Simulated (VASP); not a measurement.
Computed with PBE GGA, VASP's PBE PAW potentials (set 64) (plane waves; VASP 6.6.1).

VASP ran on this input.

POSCAR:
```
CuCl(110) slab
1
    5.4224699100     0.0000000000     0.0000000000
    0.0000000000     3.8342655586     0.0000000000
    0.0000000000     0.0000000000    26.5373702854
Cu Cl
6 6
Direct
  0.9183915852   0.0000000000   0.6630477854
  0.6432584954   0.5000000000   0.6164793467
  0.9259887689   0.0000000000   0.5669159631
  0.4259887689   0.5000000000   0.4330840369
  0.1432584954   0.0000000000   0.3835206533
  0.4183915852   0.5000000000   0.3369522146
  0.2713557334   0.0000000000   0.6161632519
  0.7487120499   0.5000000000   0.6977121085
  0.2422933671   0.0000000000   0.4651016559
  0.7422933671   0.5000000000   0.5348983441
  0.2487120499   0.0000000000   0.3022878915
  0.7713557334   0.5000000000   0.3838367481
```

### INCAR
```
SYSTEM=CuCl(110) slab
PREC=Normal; ENCUT=400; LREAL=.FALSE.
LASPH=.TRUE.
EDIFF=1E-6; NELM=100; NELMIN=4
ALGO=Normal; LMAXMIX=4
ISMEAR=0; SIGMA=0.05
GGA=PE
LWAVE=.FALSE.; LCHARG=.FALSE.; LORBIT=11
LVHAR=.TRUE.
DIPOL=0.5 0.5 0.5
LDIPOL=.TRUE.; IDIPOL=3
```

KPOINTS:
```
Automatic mesh
0
Gamma
4 5 1
0 0 0
```

POTCAR, in this order: Cu Cl (PBE.64 set). Program: vasp_std. Read from the step before: WAVECAR.

Task: What will the output report for the number of irreducible k-points (NKPTS), largest plane-wave count, number of space-group operations, FFT grid (NGX, NGY, NGZ)?

Result: 
* **number of irreducible k-points (NKPTS)**: 9
* **largest plane-wave count**: 10043
* **number of space-group operations**: 4
* **FFT grid (NGX, NGY, NGZ)**: 28 × 20 × 140

The cell is a thin slab with vacuum, built from CuCl (zinc blende): (110) face.
